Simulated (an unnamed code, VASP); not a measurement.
# LiMg3S3Cl: VASP beside the unnamed code, part 2 of 2

Wanted: the spread between two codes on one cell, functional and k mesh. The cell is generated by rule, not measured, and may not be a known phase. The cell is taken from a series of runs on this material, whose earlier steps may have relaxed, scaled, displaced or heated it; both programs get it as it stands.

VASP 6.6.1 and the unnamed code.

So far: The structure; VASP: relaxation of cell and atoms, PBE.

The structure was built from a prototype and need not be the compound's stable phase.

## (3) the unnamed code: relaxation of cell and atoms, PBE

Level of this step: the unnamed code beside VASP: Kohn-Sham DFT, plane waves, PBE (unnamed code).

The unnamed code runs on its default PAW (the set named soft_2) files.

The same cell, functional and mesh now go to the unnamed code, which takes its cutoff from its data sets.

Contents of input.yaml:

```yaml
crystal:
  lattice:
    - [2.5996112585, 2.5996112585, 0.0]
    - [-2.5996112585, 2.5996112585, 0.0]
    - [0.0, 0.0, 10.5015330296]
  atoms:
    - { symbol: Cl, position: [0.5, 0.5, 0.0] }
    - { symbol: Li, position: [0.0, 0.0, 0.0] }
    - { symbol: Mg, position: [0.5, 0.5, 0.2553027325] }
    - { symbol: Mg, position: [0.0, 0.0, 0.5] }
    - { symbol: Mg, position: [0.5, 0.5, 0.7446972675] }
    - { symbol: S, position: [0.0, 0.0, 0.2481603423] }
    - { symbol: S, position: [0.5, 0.5, 0.5] }
    - { symbol: S, position: [0.0, 0.0, 0.7518396577] }
kpoints:
  mp_grid: { grid: [8, 8, 2] }
hamiltonian:
  xc: pbe
scf:
  occupations: { method: fixed }
output:
  forces: true
  stress: true
  eigenvalues: true
relax:
  adjacent_minimum: "off"
  f_tol: 0.001
  max_steps: 60
  cell: { stress_tol: 0.01 }
```

On the command line:

```bash
> dft run input.yaml --threads 4 --pin off --max-ram 14336MiB --backend cpu --events-out ev --progress --plain --runs-dir out
```

Numbers of over 12 decimals in the logs are rounded to 6 here.

What it wrote:

```text
Engine: dft, aarch64-unknown-linux-gnu
Pseudopotentials: kind: paw
Pseudopotential: Cl, paw, valence charge 7, recommended cutoff 420 eV (normal), Cl.paw
Pseudopotential: Li, paw, valence charge 3, recommended cutoff 420 eV (normal), Li.paw
Pseudopotential: Mg, paw, valence charge 10, recommended cutoff 420 eV (normal), Mg.paw
Pseudopotential: S, paw, valence charge 6, recommended cutoff 420 eV (normal), S.paw
Functional definition: PBE
  parameter kappa = 0.804
  parameter beta = 0.066725
  exchange = pbe_x(kappa = kappa, mu = beta*pi^2/3)
  correlation = pbe_c(beta = beta)
Crystal: 8 atoms, lattice volume = 141.938 Å³
Basis set: ecut = 420 eV, 2811 PW (Γ), exchange–correlation on 50×50×144 points (8 copies of the dense FFT grid, shifted against one another)
Bands: 37, of which v1, the nominal top of the filled ones, is band 29 counted from 1 (28 counted from 0)
Symmetry: 16 space group operations
Space group: P4/mmm (ITA 123), of the structure as read, at distance tolerance 5.2e-5 Å
k-points: 30 of 128
Non-local potential: Cl, projectors of the file, l = 0: 2, l = 1: 2, l = 2: 2
Non-local potential: Li, projectors of the file, l = 0: 3, l = 1: 2, l = 2: 1
Non-local potential: Mg, projectors of the file, l = 0: 3, l = 1: 2, l = 2: 1
Non-local potential: S, projectors of the file, l = 0: 2, l = 1: 2, l = 2: 2
PAW form: soft (Blöchl's): semilocal exchange-correlation on the pseudo side does not see the compensation charge
PAW one-centre angular grid: Cl, 110 points (default); XC on 64 Gauss nodes
PAW one-centre angular grid: Li, 110 points (default); XC on 64 Gauss nodes
PAW one-centre angular grid: Mg, 110 points (default); XC on 64 Gauss nodes
PAW one-centre angular grid: S, 110 points (default); XC on 64 Gauss nodes
Initial density: superposition of atomic densities (neutral atoms: chi_scale 0, normalization atom), corrected by the library's trained network
Initial wavefunctions: pseudopotential atomic-orbital guess
Functional: x = pbe(κ = 0.804, μ = 0.219515), c = pbe(β = 0.066725)
SCF iter   1: F=—  HF=-9773.904834 eV  |F-HF|=—  |Δ(HF+E_count)|=         —  Δρ=8.83e-4  dr2=5.76e-3  ethr=1.77e-3  ⟨swp⟩=4.6  Hψ=3964  notcnv=0  defer=151
preconditioner: auto → Resta (q_TF=auto, 2.350 Å⁻¹)  ε∞=3.7  [insulator: Δε(μ)=2.807 eV  Ē_g=10.805 eV  n_scr=26 (ndim 8)  ℏωp=17.6 eV  f_vac=0.000  ε∞_Penn≈3.7]
SCF iter   2: F=—  HF=-9773.900238 eV  |F-HF|=—  |Δ(HF+E_count)|=   4.60e-3  Δρ=3.85e-4  dr2=6.28e-4  ethr=9.94e-6  ⟨swp⟩=2.4  Hψ=1854  notcnv=0  defer=180
SCF iter   3: F=—  HF=-9773.900148 eV  |F-HF|=—  |Δ(HF+E_count)|=   9.00e-5  Δρ=1.67e-4  dr2=7.48e-5  ethr=1.08e-6  ⟨swp⟩=2.0  Hψ=1286  notcnv=0  defer=178
SCF iter   4: F=—  HF=-9773.900458 eV  |F-HF|=—  |Δ(HF+E_count)|=   3.10e-4  Δρ=5.29e-5  dr2=6.44e-6  ethr=1.29e-7  ⟨swp⟩=2.1  Hψ=1453  notcnv=0  defer=140
SCF iter   5: F=—  HF=-9773.900459 eV  |F-HF|=—  |Δ(HF+E_count)|=   8.23e-7  Δρ=1.53e-5  dr2=4.48e-7  ethr=1.11e-8  ⟨swp⟩=2.0  Hψ=1474  notcnv=0  defer=146
SCF iter   6: F=-9773.900459 eV  HF=-9773.900459 eV  |F-HF|=9.86e-10  |Δ(HF+E_count)|=   2.27e-7  Δρ=2.90e-6  dr2=1.33e-8  ethr=1.72e-10  ⟨swp⟩=12.3  Hψ=5666  notcnv=0
SCF 1 converged in 6 iterations: F = -9773.900459 eV  dr2 = 1.33e-8
  greatest PAW one-centre occupation: 1.000 electrons in one spin orbital (limit 2), on the Mg atom at site 3 (counted from 0), in its partial waves of l = 0
relax step   1: F+E_penalty+E_count = -9773.90045927 eV  Δ(F+E_penalty+E_count) = +0.000e0 eV  max|allowed force component| = 1.266e-3 eV/Å  Δτ_max = 0.0000 Å  P = +0.002 GPa  Ω = 141.938 Å³  (6 SCF iters, dr2 threshold 1.00e-7 eV, accepted)
[...]
relax step   2: F+E_penalty+E_count = -9773.90046072 eV  Δ(F+E_penalty+E_count) = -1.450e-6 eV  max|allowed force component| = 3.335e-4 eV/Å  Δτ_max = 0.0001 Å  P = +0.000 GPa  Ω = 141.944 Å³  energy of the carried Pulay correction = -1.373e-7 eV  (4 SCF iters, dr2 threshold 8.85e-10 eV, accepted)
[...]
relax step   3: F+E_penalty+E_count = -9773.90046155 eV  Δ(F+E_penalty+E_count) = -8.264e-7 eV  max|allowed force component| = 3.975e-4 eV/Å  Δτ_max = 0.0001 Å  P = +0.001 GPa  Ω = 141.943 Å³  energy of the carried Pulay correction = -1.087e-7 eV  (6 SCF iters, dr2 threshold 2.60e-10 eV, accepted)
[...]
relax step   4: F+E_penalty+E_count = -9773.90046186 eV  Δ(F+E_penalty+E_count) = -3.147e-7 eV  max|allowed force component| = 3.971e-4 eV/Å  Δτ_max = 0.0000 Å  P = +0.001 GPa  Ω = 141.943 Å³  stress off target by 1.66e-3 GPa  SCF on the basis re-selected at this cell (its energy is not comparable with the rows above)  (10 SCF iters)
basis re-selected at this cell: Δ(F+E_penalty+E_count) = -3.147e-7 eV, ΔP = -0.000 GPa vs the last step (what re-selecting the basis moved, of the pressure what is left beyond the Pulay correction that the steps carried, after the strain that the cell walked since its last selection, with what the two solves' SCF thresholds leave and, on support functions, any second-order correction that the steps lacked; it is no m [...]
SCF converged after 10 iterations
Free energy (F): -9773.900462 eV
Harris-Foulkes:  -9773.900462 eV  (|F-HF|=1.82e-12)
Internal energy: -9773.900462 eV  (E = F + TS)
E sigma→0 (E₀):  -9773.900462 eV
Fermi energy:    5.336631 eV
--- Per-component energies (eV) ---
  E_band       = -1121.959235
  E_kinetic    = 738.190259
  E_local      = -5697.326756  (includes V_loc(G=0)·N_el)
  E_nonlocal   = 365.433723
  E_hartree    = 2049.950896
  E_xc         = -501.227432
  E_vxc        = -517.128716  (∫ρ·V_xc dr)
  E_paw        = -3359.789672  (= ΣΔE_a)
  E_vpaw       = -111.029628  (= ΣTr[D̂ρ^β])
  E_aug_tail   = 0.000092  (compensation charges beyond the density's cutoff)
  E_ewald      = -3369.131571
  E_smearing   = -0.000000  (= −TS)
  E_closure    = 0.000000  (closes the sum)
  Σ components = -9773.900462   (vs F -9773.900462, Δ=0.00e0)
--- Forces (eV/Å), atoms counted from 1 ---
  atom   1  Cl    -0.00000000     0.00000000     0.00000000
  atom   2  Li     0.00000000    -0.00000000     0.00000000
  atom   3  Mg     0.00000000     0.00000000    -0.00010339
  atom   4  Mg    -0.00000000     0.00000000     0.00000000
  atom   5  Mg    -0.00000000     0.00000000     0.00010339
  atom   6  S     -0.00000000     0.00000000     0.00039707
  atom   7  S      0.00000000     0.00000000     0.00000000
  atom   8  S     -0.00000000     0.00000000    -0.00039707
  max |Σ_I F_I| component: 1.64e-28 eV/Å
--- Stress (GPa, compression-positive) ---
        0.001661       0.000000       0.000000
        0.000000       0.001661       0.000000
        0.000000       0.000000      -0.000064
  P = ⅓ Tr σ = 0.0011 GPa (0.011 kbar)
--- Band table (eV; the first three rows and the last of 30) ---
  k-point 0: bands = [... 25 lower, 4.7270, 5.2055, 5.3366, 5.3366, 8.6620, 9.3164, 10.1855, 10.3682, ... 4 higher]
  k-point 1: bands = [... 25 lower, 4.8572, 4.8572, 5.2517, 5.2517, 8.9781, 9.5809, 10.0133, 10.2676, ... 4 higher]
  k-point 2: bands = [... 25 lower, 4.7338, 4.7775, 5.1398, 5.3336, 9.1365, 9.8188, 10.6399, 10.8035, ... 4 higher]
  k-point 29: bands = [... 25 lower, 3.3231, 3.3890, 3.8552, 4.2490, 8.9629, 9.0724, 9.3307, 10.8478, ... 4 higher]
--- Relaxed structure (3 steps of the walk, 3 accepted, 1 SCFs on fresh bases) ---
  F+E_penalty+E_count = -9773.90046186 eV   max|allowed force component| = 3.971e-4 eV/Å   (the final SCF, on the basis selected at the relaxed cell)
  cell:  # Å, volume = 141.9430 Å³
    - [2.599361, 2.599361, 0.0]
    - [-2.599361, 2.599361, 0.0]
    - [0.0, 0.0, 10.503903]
  atoms:
    - { symbol: Cl, position: [0.500000, 0.500000, 0] }
    - { symbol: Li, position: [0, 0, 0] }
    - { symbol: Mg, position: [0.500000, 0.500000, 0.255293] }
    - { symbol: Mg, position: [0, 0, 0.500000] }
    - { symbol: Mg, position: [0.500000, 0.500000, 0.744707] }
    - { symbol: S, position: [0, 0, 0.248160] }
    - { symbol: S, position: [0.500000, 0.500000, 0.500000] }
    - { symbol: S, position: [0, 0, 0.751840] }
```

Wall time 10 s (4 threads of Arm Neoverse V1, shared host); peak memory 0.53 GiB.

## (4) Comparison

Known differences besides the potentials themselves: fixed occupations in the unnamed code, narrow Gaussian smearing in VASP; the data sets hold 58 valence electrons in the unnamed code (on its default PAW (the set named soft_2) files) and 34 in VASP; the cutoff is 420 eV in the unnamed code and 750 eV in VASP; the unnamed code adds a Pulay correction to the stress that steers its cell, VASP none. Total energies have different zeros and are not compared.

Both answers:

```
                                         quantity  unnamed   VASP  difference
                                      volume (Å³)  141.94  141.43     +0.37 %
edge a after relaxation, in the typed setting (Å)   3.676   3.672     +0.12 %
edge c after relaxation, in the typed setting (Å)  10.504  10.490     +0.13 %
```

## (5) Outcome

| Item | Value |
| --- | --- |
| difference in volume (relaxation of cell and atoms, PBE) | 0.37 % |

What this shows: The difference in volume is 0.37 % (relaxation of cell and atoms, PBE), within the 1.2 % picked in this series as the mark of a large difference, as far as the stopping tolerances let one tell. The data sets hold unlike numbers of valence electrons (58 in the unnamed code and 34 in VASP), so part of the differences may come from the potentials. 1 further pair of this series is not shown here. Such differences can come from data sets, numerical settings and the points named under the comparisons, not from the functional's error against experiment.

[Lines on the potential files, build, host, timing and source positions are cut from VASP's logs without a mark.]

[Logs are printed without paths, hosts, clocks, repeated set-up lines and the standing remarks that a program may print on its own settings, such as how far it seeks lower states.]

[Hosts, paths, dates, database ids (printed as entryN), source tags and the programs' standing remarks are cut or masked in the printed files.]

[VASP runs that did not converge can be left out without a line of their own.]
